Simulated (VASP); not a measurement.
These are LDA (Ceperley-Alder, Perdew-Zunger), VASP's LDA PAW potentials (set 64) (plane waves; VASP) values and carry that method's errors.

VASP input:

INCAR:
```
EDIFF  =  1E-6
LCHARG  =  .FALSE.
ISMEAR  =  0
LWAVE  =  .FALSE.
NELM  =  100   ! most electronic steps
PREC  =  Accurate
ALGO  =  Normal
IBRION  =  2
SYSTEM  =  SiC
NSW  =  60
ISIF  =  3   ! ions, shape and volume
LREAL  =  .FALSE.   ! projection in real space or not
ENCUT  =  520   ! plane-wave cut-off (eV)
LASPH  =  .TRUE.   ! aspherical one-centre terms
SIGMA  =  0.05   ! width (eV)
EDIFFG  =  -0.01   ! ionic stop
```

File POSCAR:
```
SiC
1
    0.0000000000     2.1800000000     2.1800000000
    2.1800000000     0.0000000000     2.1800000000
    2.1800000000     2.1800000000     0.0000000000
Si C
1 1
Direct
  0.0000000000   0.0000000000   0.0000000000
  0.2500000000   0.2500000000   0.2500000000
```

**KPOINTS**
```
Automatic mesh
0
Gamma
9 9 9
0 0 0
```

POTCAR, in this order: Si C (LDA.64 set). Program: vasp_std.

What VASP printed:

File OSZICAR:
```
       N       E                     dE             d eps       ncg     rms          rms(c)
DAV:   1     0.212926630705E+01    0.21293E+01   -0.40023E+03   584   0.824E+02
DAV:   2    -0.183166534191E+02   -0.20446E+02   -0.18428E+02   808   0.106E+02
DAV:   3    -0.186661664199E+02   -0.34951E+00   -0.34951E+00   672   0.170E+01
DAV:   4    -0.186674081601E+02   -0.12417E-02   -0.12417E-02   824   0.108E+00
DAV:   5    -0.186674107786E+02   -0.26184E-05   -0.26184E-05   696   0.281E-02    0.905E+00
DAV:   6    -0.167307075599E+02    0.19367E+01   -0.84629E+00   616   0.163E+01    0.397E+00
DAV:   7    -0.166574839514E+02    0.73224E-01   -0.32734E-01   848   0.416E+00    0.177E+00
DAV:   8    -0.166371349872E+02    0.20349E-01   -0.24854E-02   600   0.126E+00    0.182E-01
DAV:   9    -0.166369210723E+02    0.21391E-03   -0.97065E-04   880   0.249E-01    0.896E-02
DAV:  10    -0.166369280096E+02   -0.69373E-05   -0.86227E-05   648   0.667E-02    0.255E-02
DAV:  11    -0.166369281176E+02   -0.10799E-06   -0.32548E-06   824   0.128E-02
   1 F= -.16636928E+02 E0= -.16636928E+02  d E =-.166369E+02
       N       E                     dE             d eps       ncg     rms          rms(c)
DAV:   1    -0.166466986560E+02   -0.97706E-02   -0.46347E-01   600   0.593E+00    0.758E-01
DAV:   2    -0.166381535396E+02    0.85451E-02   -0.21527E-02   648   0.979E-01    0.375E-01
DAV:   3    -0.166363198198E+02    0.18337E-02   -0.28852E-03   720   0.382E-01    0.969E-02
DAV:   4    -0.166360220987E+02    0.29772E-03   -0.42376E-04   624   0.126E-01    0.384E-02
DAV:   5    -0.166360145103E+02    0.75884E-05   -0.99216E-06   816   0.265E-02    0.251E-02
DAV:   6    -0.166360140202E+02    0.49013E-06   -0.47205E-07   352   0.632E-03
   2 F= -.16636014E+02 E0= -.16636014E+02  d E =0.914097E-03
       N       E                     dE             d eps       ncg     rms          rms(c)
DAV:   1    -0.166452957897E+02   -0.92813E-02   -0.12123E-01   592   0.299E+00    0.389E-01
DAV:   2    -0.166430340150E+02    0.22618E-02   -0.58353E-03   656   0.507E-01    0.195E-01
DAV:   3    -0.166425507512E+02    0.48326E-03   -0.73818E-04   720   0.193E-01    0.527E-02
DAV:   4    -0.166424685526E+02    0.82199E-04   -0.11656E-04   624   0.653E-02    0.186E-02
DAV:   5    -0.166424664684E+02    0.20841E-05   -0.26188E-06   760   0.136E-02    0.124E-02
DAV:   6    -0.166424662834E+02    0.18507E-06   -0.12627E-07   288   0.331E-03
   3 F= -.16642466E+02 E0= -.16642466E+02  d E =-.553817E-02
```

OUTCAR:
```
------------------------ aborting loop because EDIFF is reached ----------------------------------------
  FORCE on cell =-STRESS in cart. coord.  units (eV):
  Direction    XX          YY          ZZ          XY          YZ          ZX
  --------------------------------------------------------------------------------------
  Total       -0.0022524     -0.0022524     -0.0022524      0.0000000     -0.0000000     -0.0000000
  in kB       -0.1776185     -0.1776185     -0.1776185      0.0000000     -0.0000000     -0.0000000
  external PRESSURE =      -0.1776185 kB  Pullay stress =       0.0000000 kB
  volume of cell :       20.32
      direct lattice vectors                 reciprocal lattice vectors
     0.000000000  2.165786069  2.165786069    -0.230863060  0.230863060  0.230863060
     2.165786069  0.000000000  2.165786069     0.230863060 -0.230863060  0.230863060
     2.165786069  2.165786069  0.000000000     0.230863060  0.230863060 -0.230863060
  FREE ENERGIE OF THE ION-ELECTRON SYSTEM (eV)
  ---------------------------------------------------
  free  energy   TOTEN  =       -16.6424662834 eV

  energy  without entropy=      -16.6424662834  energy(sigma->0) =      -16.64246628

 reached required accuracy - stopping structural energy minimisation
```
(Selected blocks of OUTCAR.)

File CONTCAR:
```
SiC
   1.00000000000000
     0.0000000000000000    2.1657860688112684    2.1657860688112684
     2.1657860688112684    0.0000000000000000    2.1657860688112684
     2.1657860688112684    2.1657860688112684    0.0000000000000000
  Si              C
     1     1
Direct
     0.0000000000000000    0.0000000000000000    0.0000000000000000
     0.2500000000000000    0.2500000000000000    0.2500000000000000
```

### OUTCAR
```
 val. band max:        8.2709712227   @ k =   0.0000   0.0000   0.0000

 cond. band min:       9.7060619811   @ k =   0.4444   0.4444   0.0000


 Fermi energy:         8.5166581864

 k-point     1 :       0.0000    0.0000    0.0000
  band No.  band energies     occupation
      1      -7.1882      2.00000
      2       8.2710      2.00000
      3       8.2710      2.00000
      4       8.2710      2.00000
      5      14.7781      0.00000
      6      15.5889      0.00000
      7      15.5889      0.00000
      8      15.5889      0.00000

 k-point     2 :       0.1111    0.0000    0.0000
  band No.  band energies     occupation
      1      -6.9430      2.00000
      2       7.0663      2.00000
      3       8.1071      2.00000
      4       8.1071      2.00000
      5      14.9330      0.00000
      6      15.8815      0.00000
      7      15.8815      0.00000
      8      16.0377      0.00000

 k-point     3 :       0.2222    0.0000    0.0000
  band No.  band energies     occupation
      1      -6.2198      2.00000
      2       4.6230      2.00000
      3       7.7519      2.00000
      4       7.7519      2.00000
      5      14.4943      0.00000
      6      16.2062      0.00000
      7      16.2062      0.00000
      8      17.4023      0.00000

 k-point     4 :       0.3333    0.0000    0.0000
  band No.  band energies     occupation
      1      -5.0767      2.00000
      2       2.0574      2.00000
      3       7.4217      2.00000
      4       7.4217      2.00000
      5      14.0736      0.00000
      6      15.9024      0.00000
      7      15.9024      0.00000
      8      18.2001      0.00000

 k-point     5 :       0.4444    0.0000    0.0000
  band No.  band energies     occupation
      1      -3.7908      2.00000
      2       0.0033      2.00000
      3       7.2364      2.00000
      4       7.2364      2.00000
      5      13.8547      0.00000
      6      15.5286      0.00000
      7      15.5286      0.00000
...
```

The compound is SiC in the zinc blende structure. This run relaxes it. The 9×9×9 mesh skips the X point, where the conduction band has its minimum, so the printed "cond. band min" lies too high and the gap read from it is larger than LDA's own. Symmetry was kept, so distortions that lower it aren't found.
